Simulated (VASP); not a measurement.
An input for the unnamed code (written as the equivalent of a VASP run, and not itself run):

Unnamed-code input:
```yaml
crystal:
  lattice:
    - [3.9497687, 0.0000000, 0.0000000]
    - [0.0000000, 2.8480335, 2.8573565]
    - [0.0000000, -2.8480335, 2.8573565]
  atoms:
    - { symbol: K, position: [0.5000000, 0.5119357, 0.5119357] }
    - { symbol: Nb, position: [0.0000000, 0.9987510, 0.9987510] }
    - { symbol: O, position: [0.0000000, 0.5338683, 0.0291432] }
    - { symbol: O, position: [0.0000000, 0.0291432, 0.5338683] }
    - { symbol: O, position: [0.5000000, 0.0343119, 0.0343119] }
kpoints:
  mp_grid: { grid: [5, 5, 5] }
hamiltonian:
  xc: r2scan
  pseudopotentials: { kind: paw }
scf:
  occupations: { method: gaussian, width: 0.05 }
  max_iter: 100
relax:
  max_steps: 60
  f_tol: 0.02
  cell: {}
output: { forces: true, stress: true, eigenvalues: true }
```

Problem. Translate this input to VASP (INCAR, KPOINTS, POSCAR, choice of POTCAR).

Solution. Several could match; the one computed here: 
### INCAR
```
SYSTEM = KNbO3
PREC = Accurate; ENCUT = 520; LREAL = .False.
LASPH = .True.
EDIFF = 1E-6; NELM = 100; ALGO = Normal
LMAXMIX = 4; LMIXTAU = .True.
ISMEAR = 0; SIGMA = 0.05
METAGGA = R2SCAN
IBRION = 2; NSW = 60; ISIF = 3
EDIFFG = -0.02
LWAVE = .False.; LCHARG = .False.
```

### POSCAR
```
KNbO3
1
    3.9497687467     0.0000000000     0.0000000000
    0.0000000000     2.8480334850     2.8573565129
    0.0000000000    -2.8480334850     2.8573565129
K Nb O
1 1 3
Direct
  0.5000000000   0.5119356534   0.5119356534
  0.0000000000   0.9987509610   0.9987509610
  0.0000000000   0.5338682561   0.0291432221
  0.0000000000   0.0291432221   0.5338682561
  0.5000000000   0.0343119074   0.0343119074
```

**KPOINTS**
```
Regular mesh
0
gamma
5 5 5
0 0 0
```

POTCAR, in this order: K_sv Nb_sv O (PBE.64 set). Program: vasp_std.

Limits of the translation: each code has its own PAW files, so the cut-off isn't converted (ENCUT is set for VASP's; basis.ecutwfc is left out, and the unnamed code then takes the one that its files recommend); the unnamed code stops its SCF on the density residual and VASP on the energy change (EDIFF).

The structure comes from a computed database's KNbO3 entry (Amm2); how it stands against other phases isn't given here. This run relaxes it. Symmetry was kept, so distortions that lower it aren't found. The start is the result of an earlier pass.
